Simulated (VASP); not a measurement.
## How U changes free-standing square Ir monolayer, spacing 2.74 A

What does DFT+U do to free-standing square Ir monolayer, spacing 2.74 A?

Method: PBE, spin-polarised from a ferromagnetic start; plane waves and PAW (Ir), in the first sound run; inputs show where later runs differ, in VASP 6.6.1.

**1. Starting point**

The cell holds 2 atoms: 2 Ir. Its edges and angles: a = 5.480 Å, b = 2.740 Å, c = 14.000 Å, α = 90.0°, β = 90.0°, γ = 90.0°. It derives from Ir (free-standing square Ir monolayer, spacing 2.74 A), repeated 2×1×1. model lattice. Vacuum lies along c.

As a file:

```xyz
2
Lattice="5.4800 0.0000 0.0000 0.0000 2.7400 0.0000 0.0000 0.0000 14.0000" Properties=species:S:1:pos:R:3
Ir    0.0000    0.0000    7.0000
Ir    2.7400    0.0000    7.0000
```

**2. Series over U, start order fm, U 0**

U penalises partly filled orbitals; repeating the run over U shows how far moments and gap depend on it.

Input file INCAR:

```
SYSTEM = Ir
PREC = Normal
ENCUT = 350
EDIFF = 1E-06
NELM = 150
ISMEAR = 0
SIGMA = 0.1
LREAL = .FALSE.
ALGO = Normal
GGA = PE
NBANDS = 18
ISPIN = 2
MAGMOM = 0.6 0.6
LMAXMIX = 4
LORBIT = 11
LWAVE = .FALSE.
LCHARG = .FALSE.
KPAR = 2
AMIX = 0.2
BMIX = 1E-04
AMIX_MAG = 0.8
BMIX_MAG = 1E-04
NEDOS = 1200
LASPH = .TRUE.
```

Input file POSCAR:

```
Ir
1.0
    5.4800000000      0.0000000000      0.0000000000
    0.0000000000      2.7400000000      0.0000000000
    0.0000000000      0.0000000000     14.0000000000
Ir
2
Direct
    0.0000000000      0.0000000000      0.5000000000
    0.5000000000      0.0000000000      0.5000000000
```

Input file KPOINTS:

```
Automatic mesh
0
Gamma
4 8 1
0 0 0
```

The projector-augmented-wave data sets are Ir (PBE family, release 64).

Run with:

```console
> mpirun -np 2 vasp_std
```

Output:

```text
[banner, memory and clock lines left out]
running    2 mpi-ranks, on    1 nodes
 distrk:  each k-point on    1 cores,    2 groups
 distr:  one band on    1 cores,    1 groups

 POSCAR found type information on POSCAR Ir
 POSCAR found :  1 types and       2 ions
 LDA part: xc-table for (Slater+PW92), standard interpolation
 POSCAR, INCAR and KPOINTS ok, starting setup
 FFT: planning ... GRIDC
 FFT: planning ... GRID_SOFT
 FFT: planning ... GRID
 WAVECAR not read
 entering main loop
       N       E                     dE             d eps       ncg     rms          rms(c)
DAV:   1     0.957397922109E+02    0.95740E+02   -0.44443E+03  1080   0.517E+02
DAV:   2    -0.425171063410E+01   -0.99992E+02   -0.86041E+02  1328   0.173E+02
DAV:   3    -0.126935676393E+02   -0.84419E+01   -0.78389E+01  1286   0.470E+01
DAV:   4    -0.128494384791E+02   -0.15587E+00   -0.14909E+00  1242   0.824E+00
DAV:   5    -0.128520458511E+02   -0.26074E-02   -0.26034E-02  1274   0.875E-01    0.764E+00
DAV:   6    -0.121153599651E+02    0.73669E+00   -0.10482E+00  1344   0.882E+00    0.470E+00
DAV:   7    -0.119766070853E+02    0.13875E+00   -0.61395E-01  1380   0.648E+00    0.378E+00
DAV:   8    -0.119811882319E+02   -0.45811E-02   -0.68501E-03  1222   0.500E-01    0.354E+00
DAV:   9    -0.119845317139E+02   -0.33435E-02   -0.52201E-02  1112   0.130E+00    0.119E+00
DAV:  10    -0.119862824293E+02   -0.17507E-02   -0.23093E-03  1118   0.331E-01    0.887E-01
DAV:  11    -0.119857776103E+02    0.50482E-03   -0.15484E-03  1106   0.219E-01    0.395E-01
DAV:  12    -0.119860443881E+02   -0.26678E-03   -0.74997E-04  1114   0.195E-01    0.155E-01
DAV:  13    -0.119861611899E+02   -0.11680E-03   -0.23687E-05  1106   0.343E-02    0.140E-01
DAV:  14    -0.119864550231E+02   -0.29383E-03   -0.55112E-04  1112   0.108E-01    0.614E-02
DAV:  15    -0.119865532285E+02   -0.98205E-04   -0.47277E-05  1084   0.402E-02    0.491E-02
DAV:  16    -0.119865560698E+02   -0.28413E-05   -0.14084E-06   944   0.898E-03    0.484E-02
DAV:  17    -0.119865725816E+02   -0.16512E-04   -0.76999E-06  1114   0.178E-02    0.409E-02
DAV:  18    -0.119866083786E+02   -0.35797E-04   -0.39383E-05  1086   0.395E-02    0.248E-02
DAV:  19    -0.119866169284E+02   -0.85498E-05   -0.19663E-05  1124   0.267E-02    0.118E-02
DAV:  20    -0.119866233571E+02   -0.64287E-05   -0.99911E-07   936   0.755E-03    0.753E-03
DAV:  21    -0.119866252236E+02   -0.18665E-05   -0.28701E-07   846   0.424E-03    0.262E-03
DAV:  22    -0.119866252600E+02   -0.36373E-07   -0.87394E-08   824   0.239E-03
   1 F= -.11986625E+02 E0= -.11972066E+02  d E =-.291177E-01  mag=     1.9588
```

It took 12 s on 2 MPI ranks of Intel Xeon 6975P-C (Granite Rapids), shared host; peak memory 0.38 GiB; 23 s of CPU time.

Lines that name or quote the potential files are left out of all logs, and their timing lines are given in words.

OUTCAR, selected parts (step 2):

```text
ion  position               nearest neighbor table
   1  0.000  0.000  0.500-   2 2.74   2 2.74
   2  0.500  0.000  0.500-   1 2.74   1 2.74

  LATTYP: Found a simple orthorhombic cell.
 ALAT       =     2.7400000000
 B/A-ratio  =     2.0000000000
 C/A-ratio  =     5.1094890511

 Subroutine GETGRP returns: Found  8 space group operations
 (whereof  8 operations were pure point group operations)

The static configuration has the point symmetry D_2h.

 Found     15 irreducible k-points:

   k-points           NKPTS =     15   k-points in BZ     NKDIM =     15   number of bands    NBANDS=     18

   dimension x,y,z NGX =    28 NGY =   14 NGZ =   64
   dimension x,y,z NGXF=    56 NGYF=   28 NGZF=  128

   ENCUT  =  350.0 eV  25.72 Ry    5.07 a.u.   8.36  4.18 21.36*2*pi/ulx,y,z

   NELECT =      18.0000    total number of electrons

 k-points in reciprocal lattice and weights: Automatic mesh
   0.00000000  0.00000000  0.00000000       0.031
   0.25000000  0.00000000  0.00000000       0.062
   0.50000000  0.00000000  0.00000000       0.031
   0.00000000  0.12500000  0.00000000       0.062
   0.25000000  0.12500000  0.00000000       0.125
   0.50000000  0.12500000  0.00000000       0.062
   0.00000000  0.25000000  0.00000000       0.062
   0.25000000  0.25000000  0.00000000       0.125
   0.50000000  0.25000000  0.00000000       0.062
[...]
0.25000000  0.50000000  0.00000000       0.062
   0.50000000  0.50000000  0.00000000       0.031

 average (electrostatic) potential at core
       1 -61.6920       2 -61.6920

 E-fermi :  -3.8819

 spin component 1
 k-point     1 :       0.0000    0.0000    0.0000
  band No.  band energies     occupation
    ...
      5      -5.7513      1.00000
      6      -4.9736      1.00000
      7      -4.7897      1.00000
      8      -3.9264      0.73528
      9      -3.9264      0.73528
     10      -3.6531      0.00060
     11      -3.1408      0.00000
     12      -2.0976      0.00000
     13      -2.0031      0.00000
     14       0.9761      0.00000
    ...

 k-point     2 :       0.2500    0.0000    0.0000
  band No.  band energies     occupation
    ...
      6      -4.9563      1.00000
      7      -4.7417      1.00000
      8      -4.6481      1.00000
      9      -4.1053      0.99921
     10      -3.8875      0.53108
     11      -3.6942      0.00396
     12      -3.4543      0.00000
     13      -1.2571      0.00000
     14       1.6198      0.00000
     15       2.0760      0.00000
    ...

 k-point     3 :       0.5000    0.0000    0.0000
  band No.  band energies     occupation
    ...
      6      -5.7251      1.00000
      7      -5.3163      1.00000
      8      -5.3163      1.00000
      9      -4.1377      0.99985
     10      -4.1377      0.99985
     11      -3.7919      0.10133
     12      -3.7919      0.10133
     13       0.0769      0.00000
     14       0.0769      0.00000
     15       2.9702      0.00000
    ...

 k-point     4 :       0.0000    0.1250    0.0000
  band No.  band energies     occupation
    ...
      6      -5.6311      1.00000
      7      -4.7005      1.00000
      8      -4.6481      1.00000
      9      -4.1335      0.99981
     10      -3.8875      0.53108
     11      -3.4543      0.00000
     12      -1.2571      0.00000
     13      -1.1443      0.00000
     14       1.0480      0.00000
     15       2.0760      0.00000
    ...

 k-point     5 :       0.2500    0.1250    0.0000
  band No.  band energies     occupation
    ...
      6      -5.5167      1.00000
      7      -4.8618      1.00000
      8      -4.7998      1.00000
      9      -4.2914      1.00000
     10      -4.1887      0.99999
     11      -3.7836      0.08223
     12      -3.4026      0.00000
     13      -0.6311      0.00000
     14       2.1631      0.00000
     15       2.3750      0.00000
    ...

 k-point     6 :       0.5000    0.1250    0.0000
  band No.  band energies     occupation
    ...
      8      -5.2240      1.00000
      9      -4.4076      1.00000
     10      -4.4076      1.00000
     11      -4.3100      1.00000
     12      -4.3100      1.00000
     13       0.6285      0.00000
     14       0.6285      0.00000
     15       3.2707      0.00000
     16       3.2707      0.00000
     17       4.5262      0.00000
    ...

  Total      -11.7607993    -11.7608125     -0.0450350     -0.0000000      0.0000000      0.0000000
  in kB      -89.6371963    -89.6372970     -0.3432427     -0.0000000      0.0000000      0.0000000
  external PRESSURE =     -59.8725787 kB  Pullay stress =       0.0000000 kB

  energy-cutoff  :      350.00
  volume of cell :      210.21
      direct lattice vectors                 reciprocal lattice vectors
     5.480000000  0.000000000  0.000000000     0.182481752  0.000000000  0.000000000
     0.000000000  2.740000000  0.000000000     0.000000000  0.364963504  0.000000000
     0.000000000  0.000000000 14.000000000     0.000000000  0.000000000  0.071428571

 POSITION                                       TOTAL-FORCE (eV/Angst)
 -----------------------------------------------------------------------------------
      0.00000      0.00000      7.00000         0.000000      0.000000     -0.000000
      2.74000      0.00000      7.00000         0.000000     -0.000000      0.000000
 -----------------------------------------------------------------------------------
    total drift:                                0.000000      0.000000      0.000000

  FREE ENERGIE OF THE ION-ELECTRON SYSTEM (eV)
  ---------------------------------------------------
  free  energy   TOTEN  =       -11.9866252600 eV

  energy  without entropy=      -11.9575076067  energy(sigma->0) =      -11.97206643

 total charge
# of ion       s       p       d       tot
------------------------------------------
    1        0.646   0.238   6.771   7.655
    2        0.646   0.238   6.771   7.655
--------------------------------------------------
tot          1.293   0.476  13.541  15.310

 magnetization (x)
# of ion       s       p       d       tot
------------------------------------------
    1        0.038   0.002   0.888   0.928
    2        0.038   0.002   0.888   0.928
--------------------------------------------------
tot          0.075   0.005   1.776   1.856

[... 6 further parts left out ...]
```

This step gave:

```
electronic cycles                                 : 22
electrons                                         : 18
free energy (TOTEN)                               : -11.99 eV
energy at zero smearing                           : -11.97 eV
Fermi energy                                      : -3.882 eV
moment of the cell, from the last line of the log : 1.959 μB
labelled metallic, from the levels on this mesh   : yes
```

Spin moment in the PAW sphere by atom:

```
atom  spin moment in the PAW sphere (μB)
 Ir1                               0.928
 Ir2                               0.928
```

Energy at zero smearing: -11.97207 eV.

**3. Series over U, start order AFM, U 0**

This step: PBE, spin-polarised from an antiferromagnetic start; plane waves and PAW (Ir) (VASP 6.6.1).

INCAR, as its differences from that of step 2:

```diff
@@ -12,3 +12,3 @@
 ISPIN = 2
-MAGMOM = 0.6 0.6
+MAGMOM = 0.6 -0.6
 LMAXMIX = 4
```

POSCAR is that of step 2.

KPOINTS is that of step 2.

Run with:

```console
> mpirun -np 2 vasp_std
```

Output:

```text
[... set-up lines as in an earlier step ...]
 entering main loop
       N       E                     dE             d eps       ncg     rms          rms(c)
DAV:   1     0.957150949259E+02    0.95715E+02   -0.46166E+03  1080   0.533E+02
DAV:   2    -0.433356298690E+01   -0.10005E+03   -0.86004E+02  1340   0.173E+02
DAV:   3    -0.126885267909E+02   -0.83550E+01   -0.77762E+01  1252   0.468E+01
DAV:   4    -0.128373706419E+02   -0.14884E+00   -0.14706E+00  1258   0.838E+00
DAV:   5    -0.128398460182E+02   -0.24754E-02   -0.24713E-02  1308   0.872E-01    0.770E+00
DAV:   6    -0.120938256346E+02    0.74602E+00   -0.10509E+00  1354   0.885E+00    0.469E+00
DAV:   7    -0.119272798227E+02    0.16655E+00   -0.62214E-01  1370   0.673E+00    0.354E+00
DAV:   8    -0.119260195405E+02    0.12603E-02   -0.90511E-03  1254   0.557E-01    0.306E+00
DAV:   9    -0.119178599856E+02    0.81596E-02   -0.51099E-02  1108   0.114E+00    0.461E-01
DAV:  10    -0.119193636914E+02   -0.15037E-02   -0.21036E-03  1144   0.341E-01    0.277E-01
DAV:  11    -0.119195901865E+02   -0.22650E-03   -0.31776E-04  1148   0.127E-01    0.152E-01
DAV:  12    -0.119196432477E+02   -0.53061E-04   -0.56347E-05  1186   0.595E-02    0.782E-02
DAV:  13    -0.119196588296E+02   -0.15582E-04   -0.53110E-05  1172   0.528E-02    0.276E-02
DAV:  14    -0.119196697622E+02   -0.10933E-04   -0.11814E-05  1094   0.233E-02    0.173E-02
DAV:  15    -0.119196699351E+02   -0.17294E-06   -0.51444E-06  1070   0.103E-02
   1 F= -.11919670E+02 E0= -.11900752E+02  d E =-.378360E-01  mag=     0.0000
```

The job ended after 9 s (2 MPI ranks; peak memory 0.39 GiB; 17 s of CPU time).

From OUTCAR (step 3):

```text
The static configuration has the point symmetry D_2h.

 Found     15 irreducible k-points:

   NELECT =      18.0000    total number of electrons

 E-fermi :  -4.0109

 spin component 1
 k-point     1 :       0.0000    0.0000    0.0000
  band No.  band energies     occupation
    ...
      3      -7.8649      1.00000
      4      -6.5878      1.00000
      5      -5.4815      1.00000
      6      -4.7823      1.00000
      7      -4.4061      1.00000
      8      -3.8220      0.00378
      9      -3.6571      0.00000
     10      -3.2504      0.00000
     11      -2.8896      0.00000
     12      -2.1025      0.00000
    ...

 k-point     2 :       0.2500    0.0000    0.0000
  band No.  band energies     occupation
    ...
      5      -5.3725      1.00000
      6      -4.5645      1.00000
      7      -4.5550      1.00000
      8      -4.4096      1.00000
      9      -4.0640      0.77367
     10      -3.8058      0.00186
     11      -3.2688      0.00000
     12      -3.2012      0.00000
     13      -1.1570      0.00000
     14       1.7306      0.00000
    ...

 k-point     3 :       0.5000    0.0000    0.0000
  band No.  band energies     occupation
    ...
      5      -5.6472      1.00000
      6      -5.3771      1.00000
      7      -5.1954      1.00000
      8      -4.7890      1.00000
      9      -4.0998      0.89565
     10      -3.7883      0.00082
     11      -3.7382      0.00006
     12      -3.2885      0.00000
     13       0.1372      0.00000
     14       0.2281      0.00000
    ...

 k-point     4 :       0.0000    0.1250    0.0000
  band No.  band energies     occupation
    ...
      4      -6.4922      1.00000
      5      -5.6496      1.00000
      6      -5.3592      1.00000
      7      -4.5130      1.00000
      8      -4.3143      0.99999
      9      -3.8069      0.00196
     10      -3.6173      0.00000
     11      -3.2164      0.00000
     12      -1.1568      0.00000
     13      -1.1161      0.00000
    ...

  Total      -11.9816607    -12.3350348     -0.0172062     -0.0000000      0.0000000      0.0000000
  in kB      -91.3205341    -94.0138429     -0.1311404     -0.0000000      0.0000000      0.0000000
  external PRESSURE =     -61.8218391 kB  Pullay stress =       0.0000000 kB

 POSITION                                       TOTAL-FORCE (eV/Angst)
 -----------------------------------------------------------------------------------
      0.00000      0.00000      7.00000         0.000000      0.000000      0.000000
      2.74000      0.00000      7.00000        -0.000000     -0.000000     -0.000000
 -----------------------------------------------------------------------------------
    total drift:                                0.000000     -0.000000      0.000000

  FREE ENERGIE OF THE ION-ELECTRON SYSTEM (eV)
  ---------------------------------------------------
  free  energy   TOTEN  =       -11.9196699351 eV

  energy  without entropy=      -11.8818339537  energy(sigma->0) =      -11.90075194

 total charge
# of ion       s       p       d       tot
------------------------------------------
    1        0.659   0.237   6.753   7.649
    2        0.659   0.237   6.753   7.649
--------------------------------------------------
tot          1.318   0.473  13.507  15.298

 magnetization (x)
# of ion       s       p       d       tot
------------------------------------------
    1        0.020   0.006   0.509   0.535
    2       -0.020  -0.006  -0.509  -0.535
--------------------------------------------------
tot          0.000   0.000   0.000   0.000

[... 8 parts as in an earlier step ...]

[... 4 further parts left out ...]
```

Numbers from this step:

```
electronic cycles       : 15
free energy (TOTEN)     : -11.92 eV
energy at zero smearing : -11.90 eV
Fermi energy            : -4.011 eV
```

Spin moment in the PAW sphere by atom:

```
atom  spin moment in the PAW sphere (μB)
 Ir1                               0.535
 Ir2                              -0.535
```

Energy at zero smearing: -11.90075 eV.

**4. Series over U, start order fm, U 2**

This step: PBE, DFT+U (Ir d 2 eV), spin-polarised from a ferromagnetic start; plane waves and PAW (Ir) (VASP 6.6.1).

INCAR, as its differences from that of step 3:

```diff
@@ -12,3 +12,10 @@
 ISPIN = 2
-MAGMOM = 0.6 -0.6
+MAGMOM = 0.6 0.6
+LDAU = .TRUE.
+LDAUTYPE = 2
+LDAUL = 2
+LDAUU = 2
+LDAUJ = 0
+LDAUPRINT = 1
+LASPH = .TRUE.
 LMAXMIX = 4
@@ -23,2 +30 @@
 NEDOS = 1200
-LASPH = .TRUE.
```

POSCAR is that of step 3.

KPOINTS is that of step 3.

Run with:

```console
> mpirun -np 2 vasp_std
```

Output:

```text
[... set-up lines as in an earlier step ...]
 entering main loop
       N       E                     dE             d eps       ncg     rms          rms(c)
DAV:   1     0.103139965644E+03    0.10314E+03   -0.44648E+03  1080   0.516E+02
DAV:   2    -0.243593573730E+00   -0.10338E+03   -0.89764E+02  1342   0.173E+02
DAV:   3    -0.829293466696E+01   -0.80493E+01   -0.75587E+01  1272   0.468E+01
DAV:   4    -0.842011544617E+01   -0.12718E+00   -0.12307E+00  1228   0.757E+00
[...]
DAV:  19    -0.827536037756E+01   -0.10959E-04   -0.13523E-05  1080   0.234E-02    0.123E-02
DAV:  20    -0.827536191372E+01   -0.15362E-05   -0.12809E-06   948   0.910E-03    0.572E-03
DAV:  21    -0.827536248080E+01   -0.56708E-06   -0.76413E-07   844   0.687E-03
   1 F= -.82753625E+01 E0= -.82686429E+01  d E =-.134392E-01  mag=     3.5883
```

Wall time 12 s (2 MPI ranks); peak memory 0.38 GiB.

Parts of OUTCAR (step 4):

```text
  Total       -9.6231491     -9.6230947     -0.0474504      0.0000000      0.0000000      0.0000000
  in kB      -73.3446835    -73.3442691     -0.3616527      0.0000000      0.0000000      0.0000000
  external PRESSURE =     -49.0168684 kB  Pullay stress =       0.0000000 kB

 POSITION                                       TOTAL-FORCE (eV/Angst)
 -----------------------------------------------------------------------------------
      0.00000      0.00000      7.00000         0.000000      0.000000      0.000000
      2.74000      0.00000      7.00000         0.000000      0.000000     -0.000000
 -----------------------------------------------------------------------------------
    total drift:                                0.000000     -0.000000      0.000000

  FREE ENERGIE OF THE ION-ELECTRON SYSTEM (eV)
  ---------------------------------------------------
  free  energy   TOTEN  =        -8.2753624808 eV

  energy  without entropy=       -8.2619233160  energy(sigma->0) =       -8.26864290

 magnetization (x)
# of ion       s       p       d       tot
------------------------------------------
    1        0.054  -0.010   1.784   1.828
    2        0.054  -0.010   1.784   1.828
--------------------------------------------------
tot          0.108  -0.021   3.568   3.655

[... 2 parts as in an earlier step ...]

[... 1 further part left out ...]
[key lines of the parts left out:]
E-fermi :  -3.4074
```

A U on the itinerant d states of such a compound is hard to justify; it moves the bands at the Fermi level and favours large moments.

Energy at zero smearing: -8.26864 eV.

(Part 1 of 4 ends here.)

[Lines on the potential files, build, host, timing and source positions are cut from VASP's logs without a mark.]

[Logs are printed without paths, hosts, clocks, repeated set-up lines and the standing remarks that a program may print on its own settings, such as how far it seeks lower states.]

[Hosts, paths, dates, database ids (printed as entryN), source tags and the programs' standing remarks are cut or masked in the printed files.]

[In band tables of VASP the shares of atoms and orbitals are scaled to a sum of 1 inside the atoms' spheres.]

[Runs that stopped without an error message from VASP are left out.]
